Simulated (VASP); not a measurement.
# Sn3GeO8 (C2/m) in VASP: relaxation of cell and atoms with PBEsol

Aim: the relaxation of cell and atoms of Sn3GeO8 with PBEsol.

Everything below comes from runs of VASP 6.6.1. Logs are shortened: lines on timing, memory, paths and dates and some standing lists are left out, and cuts for length are marked.

## (1) The crystal as given

Symmetry: C2/m, No. 12, monoclinic system. Conventional cell: a = 9.330 Å, b = 6.281 Å, c = 4.665 Å, α = 90.00°, β = 90.00°, γ = 90.00°. Ge (site symmetry 2/m) has 6 O at 2.02 to 2.03 Å as nearest neighbours. Sn (site symmetry 2/m) is surrounded by 6 O at 2.02 to 2.03 Å. Sn (site symmetry -1) is surrounded by 6 O at 2.02 to 2.03 Å. O (site symmetry m) has 1 Ge at 2.02 Å and 2 Sn at 2.03 Å as nearest neighbours. O (site symmetry m) is surrounded by 3 Sn at 2.02 to 2.03 Å. O (site symmetry 1) has 2 Sn at 2.02 to 2.03 Å and 1 Ge at 2.03 Å as nearest neighbours.

The cell comes from a database or a generator and needn't be the stable form of this composition.

## (2) Relaxation of cell and atoms, PBEsol

File INCAR:

```
  ALGO = Fast
  EDIFF = 1E-7
  EDIFFG = -0.01
  ENCUT = 600
  GGA = PS
  IBRION = 2
  ISIF = 3
  ISMEAR = 0
  KPAR = 4
  LASPH = T
  LCHARG = F
  LREAL = F
  LWAVE = F
  NELM = 100
  NSW = 60
  PREC = Accurate
  SIGMA = 0.02
```

File KPOINTS:

```
k-points
0
Gamma
  3 2 2
```

File POSCAR:

```
Sn3GeO8
1.0
    4.6649875200      0.0000000000      0.0000000000
    0.0000000000      4.6649875200      3.1402975500
    0.0000000000     -4.6649875200      3.1402975500
Ge Sn O
1 3 8
Direct
    0.5000000000      0.0000000000      0.5000000000
    0.5000000000      0.5000000000      0.0000000000
    0.0000000000      0.0000000000      0.0000000000
    0.0000000000      0.5000000000      0.5000000000
    0.1940277000      0.1529861500      0.3470138500
    0.1940277000      0.6529861500      0.8470138500
    0.8059723000      0.3470138500      0.1529861500
    0.8059723000      0.8470138500      0.6529861500
    0.3059723000      0.1529861500      0.8470138500
    0.3059723000      0.6529861500      0.3470138500
    0.6940277000      0.3470138500      0.6529861500
    0.6940277000      0.8470138500      0.1529861500
```

Potentials or basis: VASP PAW PBE potentials, release 64 (Ge_d, Sn_d, O).

On the command line:

```
cat potpaw_PBE.64/Ge_d/POTCAR potpaw_PBE.64/Sn_d/POTCAR potpaw_PBE.64/O/POTCAR > POTCAR
mpirun -np 4 vasp_std > vasp.out
```

OUTCAR:

```text
EDIFF = 1E-7
   EDIFFG = -0.01
   ENCUT = 600
   GGA = PS
   IBRION = 2
   ISIF = 3
   ISMEAR = 0
   LASPH = T
   LREAL = F
   NELM = 100
   NSW = 60
   PREC = Accurate

 ion  position               nearest neighbor table
   1  0.500  0.000  0.500-   5 2.02   8 2.02   9 2.03  10 2.03  11 2.03  12 2.03   2 3.14   2 3.14

   2  0.500  0.500  0.000-   6 2.02   7 2.02   9 2.03  10 2.03  11 2.03  12 2.03   1 3.14   1 3.14
                             4 3.65   4 3.65   3 3.65   3 3.65   3 3.65   4 3.65   4 3.65   3 3.65
   3  0.000  0.000  0.000-   9 2.02  12 2.02   7 2.03   8 2.03   5 2.03   6 2.03   4 3.14   4 3.14
                             2 3.65   2 3.65   2 3.65   2 3.65
   4  0.000  0.500  0.500-  10 2.02  11 2.02   7 2.03   8 2.03   5 2.03   6 2.03   3 3.14   3 3.14
                             2 3.65   2 3.65   2 3.65   2 3.65
   5  0.194  0.153  0.347-   1 2.02   3 2.03   4 2.03
   6  0.194  0.653  0.847-   2 2.02   3 2.03   4 2.03
   7  0.806  0.347  0.153-   2 2.02   3 2.03   4 2.03
   8  0.806  0.847  0.653-   1 2.02   3 2.03   4 2.03
   9  0.306  0.153  0.847-   3 2.02   2 2.03   1 2.03
  10  0.306  0.653  0.347-   4 2.02   2 2.03   1 2.03
  11  0.694  0.347  0.653-   4 2.02   2 2.03   1 2.03
  12  0.694  0.847  0.153-   3 2.02   2 2.03   1 2.03

  LATTYP: Found a base centered orthorhombic cell.
 ALAT       =     6.2805951000
 B/A-ratio  =     1.4855240453
 C/A-ratio  =     0.7427620227

  Lattice vectors:

 A1 = (   0.0000000000,   4.6649875200,   3.1402975500)
 A2 = (   0.0000000000,  -4.6649875200,   3.1402975500)
 A3 = (   4.6649875200,   0.0000000000,   0.0000000000)

Analysis of symmetry for initial positions (statically):
=====================================================================
 Subroutine PRICEL returns:
 Original cell was already a primitive cell.

 Routine SETGRP: Setting up the symmetry group for a
 base centered orthorhombic supercell.

 Subroutine GETGRP returns: Found  4 space group operations
 (whereof  2 operations were pure point group operations)
 out of a pool of  8 trial point group operations.

The static configuration has the point symmetry S_2 .
 The point group associated with its full space group is C_2h.

Analysis of symmetry for dynamics (positions and initial velocities):
=====================================================================
 Subroutine PRICEL returns:
 Original cell was already a primitive cell.

 Routine SETGRP: Setting up the symmetry group for a
 base centered orthorhombic supercell.

 Subroutine GETGRP returns: Found  4 space group operations
 (whereof  2 operations were pure point group operations)
 out of a pool of  8 trial point group operations.

The dynamic configuration has the point symmetry S_2 .
 The point group associated with its full space group is C_2h.

 Subroutine INISYM returns: Found  4 space group operations
 (whereof  2 operations are pure point group operations),
 and found     1 'primitive' translations

----------------------------------------------------------------------------------------

                                     Primitive cell

  volume of cell :     136.6790

  direct lattice vectors                    reciprocal lattice vectors
     4.664987520  0.000000000  0.000000000     0.214362846  0.000000000  0.000000000
     0.000000000  4.664987520  3.140297550     0.000000000  0.107181423  0.159220581
     0.000000000 -4.664987520  3.140297550     0.000000000 -0.107181423  0.159220581

  length of vectors
     4.664987520  5.623484442  5.623484442     0.214362846  0.191935017  0.191935017

  position of ions in fractional coordinates (direct lattice)
     0.500000000  0.000000000  0.500000000
     0.500000000  0.500000000  0.000000000
     0.000000000  0.000000000  0.000000000
     0.000000000  0.500000000  0.500000000
     0.194027700  0.152986150  0.347013850
     0.194027700  0.652986150  0.847013850
     0.805972300  0.347013850  0.152986150
     0.805972300  0.847013850  0.652986150
     0.305972300  0.152986150  0.847013850
     0.305972300  0.652986150  0.347013850
     0.694027700  0.347013850  0.652986150
     0.694027700  0.847013850  0.152986150

  ion indices of the primitive-cell ions
   primitive index   ion index
                 1           1
                 2           2
                 3           3
                 4           4
                 5           5
                 6           6
                 7           7
                 8           8
                 9           9
                10          10
                11          11
                12          12

----------------------------------------------------------------------------------------

 KPOINTS: k-points

Automatic generation of k-mesh.
 Grid dimensions read from file:
 generate k-points for:    3    2    2

 Generating k-lattice:

  Cartesian coordinates                     Fractional coordinates (reciprocal lattice)
     0.071454282  0.000000000  0.000000000     0.333333333  0.000000000  0.000000000
     0.000000000  0.053590711  0.079610290     0.000000000  0.500000000  0.000000000
     0.000000000 -0.053590711  0.079610290     0.000000000  0.000000000  0.500000000

  Length of vectors
     0.071454282  0.095967509  0.095967509

  Shift w.r.t. Gamma in fractional coordinates (k-lattice)
     0.000000000  0.000000000  0.000000000

 Subroutine IBZKPT returns following result:
 ===========================================

 Found      6 irreducible k-points:

 Following reciprocal coordinates:
            Coordinates               Weight
  0.000000  0.000000  0.000000      1.000000
  0.333333  0.000000  0.000000      2.000000
  0.000000  0.500000  0.000000      2.000000
  0.333333  0.500000  0.000000      4.000000
  0.000000  0.500000  0.500000      1.000000
  0.333333  0.500000  0.500000      2.000000
   k-points           NKPTS =      6   k-points in BZ     NKDIM =      6   number of bands    NBANDS=     62
   number of dos      NEDOS =    301   number of ions     NIONS =     12
   total plane-waves  NPLWV =  92160
   dimension x,y,z NGX =    40 NGY =   48 NGZ =   48
   dimension x,y,z NGXF=    80 NGYF=   96 NGZF=   96
   ions per type =               1   3   8
   NGX,Y,Z   is equivalent  to a cutoff of  14.25, 14.19, 14.19 a.u.
   NGXF,Y,Z  is equivalent  to a cutoff of  28.51, 28.38, 28.38 a.u.
 SYSTEM =  unknown system
   PREC   = accura    normal or accurate (medium, high low for compatibility)
   ISTART =      0    job   : 0-new  1-cont  2-samecut
   ICHARG =      2    charge: 1-file 2-atom 10-const
   ISPIN  =      1    spin polarized calculation?
   LNONCOLLINEAR =      F non collinear calculations
   LSORBIT =      F    spin-orbit coupling
   LASPH  =      T    aspherical Exc in radial PAW
   ENCUT  =  600.0 eV  44.10 Ry    6.64 a.u.   9.32 11.23 11.23*2*pi/ulx,y,z
   NELM   =    100;   NELMIN=  2; NELMDL= -5     # of ELM steps
   EDIFF  = 0.1E-06   stopping-criterion for ELM
   LREAL  =      F    real-space projection
   EDIFFG = -.1E-01   stopping-criterion for IOM
   NSW    =     60    number of steps for IOM
   IBRION =      2    ionic relax: 0-MD 1-quasi-New 2-CG
   NFREE  =      1    steps in history (QN), initial steepest desc. (CG)
   ISIF   =      3    stress and relaxation
   ISYM   =      2    0-nonsym 1-usesym 2-fastsym
   POTIM  = 0.5000    time-step for ionic-motion
   TEBEG  =    0.0;   TEEND  =   0.0 temperature during run
   PSTRESS=    0.0 pullay stress
   NELECT =     104.0000    total number of electrons
   NUPDOWN=      -1.0000    fix difference up-down
   EMIN   =  10.00;   EMAX   =-10.00  energy-range for DOS
   EFERMI =   0.00;   METHOD = LEGACY
   ISMEAR =     0;   SIGMA  =   0.02  broadening in eV -4-tet -1-fermi 0-gaus
   EFERMI_NEDOS =   21; number of points for ismear=-14 and -15
   IALGO  =     68    algorithm
   IMIX   =      4    mixing-type and parameters
     AMIX     =   0.40;   BMIX     =  1.00
     AMIX_MAG =   1.60;   BMIX_MAG =  1.00
  volume/ion in A,a.u.               =      11.39        76.86
  Fermi-wavevector in a.u.,A,eV,Ry     =   1.494578  2.824344 30.392210  2.233764
  Thomas-Fermi vector in A             =   2.606833
   LORBIT       =      0    0 simple, 1 ext, 2 COOP (PROOUT), +10 PAW based schemes
   GGA     = PS    functional components
   LHFCALC =     F    Hartree Fock is set to
   AEXX    =    0.0000 exact exchange contribution
   IVDW    =     0    specifies the selected vdW correction
   LEPSILON=     F    determine dielectric tensor
   LRPA    =     F    only Hartree local field effects (RPA)
 conjugate gradient relaxation of ions
 non-spin polarized calculation
 RMM-DIIS sequential band-by-band and
 Gauss-broadening in eV      SIGMA  =   0.02
  energy-cutoff  :      600.00
  volume of cell :      136.68
 maximum number of plane-waves:      4618
 NGX is ok and might be reduce to    40
   NGX = 19   NGY = 23   NGZ = 23

--------------------------------------- Ionic step        1  -------------------------------------------

 number of electron     104.0000004 magnetization

 Free energy of the ion-electron system (eV)
  ---------------------------------------------------
  ext. energy  EPLUGINS =         0.00000000
  ---------------------------------------------------
  free energy    TOTEN  =       -78.98239524 eV

  energy without entropy =      -78.98239524  energy(sigma->0) =      -78.98239524

------------------------ aborting loop because EDIFF is reached ----------------------------------------

  FORCE on cell =-STRESS in cart. coord.  units (eV):
  Direction    XX          YY          ZZ          XY          YZ          ZX
  --------------------------------------------------------------------------------------
  -------------------------------------------------------------------------------------
  Total        3.4430750      3.5132189      3.4411841      2.1211847      0.0000000      0.0000000
  in kB       40.3603845     41.1826251     40.3382196     24.8649331      0.0000000      0.0000000
  external PRESSURE =      40.6270764 kB  Pullay stress =       0.0000000 kB
[... 119 lines left out ...]
  FREE ENERGIE OF THE ION-ELECTRON SYSTEM (eV)
  ---------------------------------------------------
  free  energy   TOTEN  =       -79.5523192305 eV

  energy  without entropy=      -79.5523192305  energy(sigma->0) =      -79.55231923

[... ionic steps 4 to 27 ...]

--------------------------------------- Ionic step       28  -------------------------------------------

 number of electron     104.0000009 magnetization

------------------------ aborting loop because EDIFF is reached ----------------------------------------
[... 87 lines left out ...]
--------------------------------------- Ionic step       30  -------------------------------------------

 number of electron     104.0000009 magnetization

 Free energy of the ion-electron system (eV)
  ---------------------------------------------------
  ext. energy  EPLUGINS =         0.00000000
  ---------------------------------------------------
  free energy    TOTEN  =       -79.70715165 eV

  energy without entropy =      -79.70715165  energy(sigma->0) =      -79.70715165

 E-fermi :   6.0007     XC(G=0): -11.6541

 val. band max:        5.8324228638   @ k =   0.0000   0.0000   0.0000
 cond. band min:       6.7652665051   @ k =   0.0000   0.0000   0.0000
 fundamental gap:      0.9328436413
 Fermi energy:         6.0006794450

 k-point     1 :       0.0000    0.0000    0.0000
  band No.  band energies     occupation
      1     -18.0236      2.00000
      2     -18.0114      2.00000
      3     -17.8350      2.00000
      4     -17.8101      2.00000
      5     -17.8039      2.00000
      6     -15.5599      2.00000
[... 418 lines left out ...]
  FREE ENERGIE OF THE ION-ELECTRON SYSTEM (eV)
  ---------------------------------------------------
  free  energy   TOTEN  =       -79.7071516465 eV

  energy  without entropy=      -79.7071516465  energy(sigma->0) =      -79.70715165

 reached required accuracy - stopping structural energy minimisation
```

Run time: 25 min. Hardware: 4 MPI ranks of Intel Xeon Platinum 8375C at 2.90GHz (Ice Lake), shared host; peak memory 0.34 GiB.

Results:

```yaml
Free_energy: -79.7072 eV
Relaxed_volume: 11.45 Å³/atom
Relaxed_cell: a = 4.724 Å, b = 5.599 Å, c = 5.599 Å, α = 111.90°, β = 90.20°, γ = 89.80°
Space_group_after_relaxing_to_0.05_Å: C2/m (No. 12)
Energy_gained_by_relaxing: 60.4 meV/atom
Ionic_steps: 30
Pressure_after_relaxing: 0.0 GPa
Largest_force_after_relaxing: 0.006 eV/Å
Band_gap_on_the_k_mesh: 0.93 eV, direct
```

Forces on the atoms (eV/Å):
```
Ge   0.000  0.000  0.000
Sn   0.000  0.000  0.000
Sn   0.000  0.000  0.000
Sn   0.000  0.000  0.000
O    0.003 -0.003  0.000
O    0.002  0.004  0.000
O   -0.002 -0.004  0.000
O   -0.003  0.003  0.000
O    0.006  0.000  0.002
O    0.006  0.000 -0.002
O   -0.006  0.000  0.002
O   -0.006  0.000 -0.002
```

Stress tensor (GPa, compression positive):
```
-0.11  0.02  0.00
 0.02  0.02  0.00
 0.00  0.00  0.01
```

Step by step:
```
step  energy change (eV)  largest force (eV/Å)  pressure (GPa)  volume (Å³)
   1              0.0000                2.3791            4.06       136.68
   2             -0.5091                0.7344           -6.61       142.46
   3             -0.5699                0.5433           -4.64       141.00
   4             -0.6241                0.5489            3.61       135.59
   5             -0.6603                0.3318            0.22       137.62
   6             -0.6811                0.3295            0.16       137.53
   7             -0.6822                0.3584            0.16       137.51
   8             -0.6999                0.2076           -0.18       137.66
   9             -0.7089                0.3085           -0.60       137.87
  10             -0.7153                0.1032            1.00       136.98
  11             -0.7160                0.1221            0.62       137.19
  12             -0.7188                0.0934           -0.32       137.82
  13             -0.7191                0.0623           -0.17       137.69
  14             -0.7201                0.0353           -0.08       137.56
  15             -0.7202                0.0457           -0.03       137.50
  16             -0.7206                0.0387            0.10       137.40
  17             -0.7209                0.0331            0.25       137.29
  18             -0.7209                0.0719            0.54       137.08
  19             -0.7210                0.0500            0.40       137.19
  20             -0.7211                0.0497            0.38       137.20
  21             -0.7215                0.0490            0.30       137.24
  22             -0.7221                0.0477            0.14       137.32
  23             -0.7225                0.0456           -0.16       137.48
  24             -0.7231                0.0354           -0.13       137.46
  25             -0.7241                0.0303           -0.03       137.40
  26             -0.7243                0.0533            0.02       137.37
  27             -0.7246                0.0162            0.03       137.38
  28             -0.7247                0.0197            0.03       137.38
  29             -0.7247                0.0205            0.03       137.38
  30             -0.7248                0.0062           -0.02       137.41
```

Final structure:
```
CELL_PARAMETERS angstrom
4.72367 0.00971 0.00000
0.00985 4.63905 3.13524
-0.00985 -4.63905 3.13524
ATOMIC_POSITIONS crystal
Ge 0.50000 0.00000 0.50000
Sn 0.50000 0.50000 0.00000
Sn 0.00000 0.00000 0.00000
Sn 0.00000 0.50000 0.50000
O 0.20903 0.14858 0.35142
O 0.17140 0.64165 0.85835
O 0.82860 0.35835 0.14165
O 0.79097 0.85142 0.64858
O 0.32019 0.13512 0.83026
O 0.32019 0.66974 0.36488
O 0.67981 0.33026 0.63512
O 0.67981 0.86488 0.16974
```

Caveat: the k mesh is coarse (spacing up to 0.60 Å⁻¹), so the values aren't converged; the PAW data sets were made with another functional, which shifts forces and pressure a little; spin-orbit coupling is left out, which moves the levels of the heavy elements.
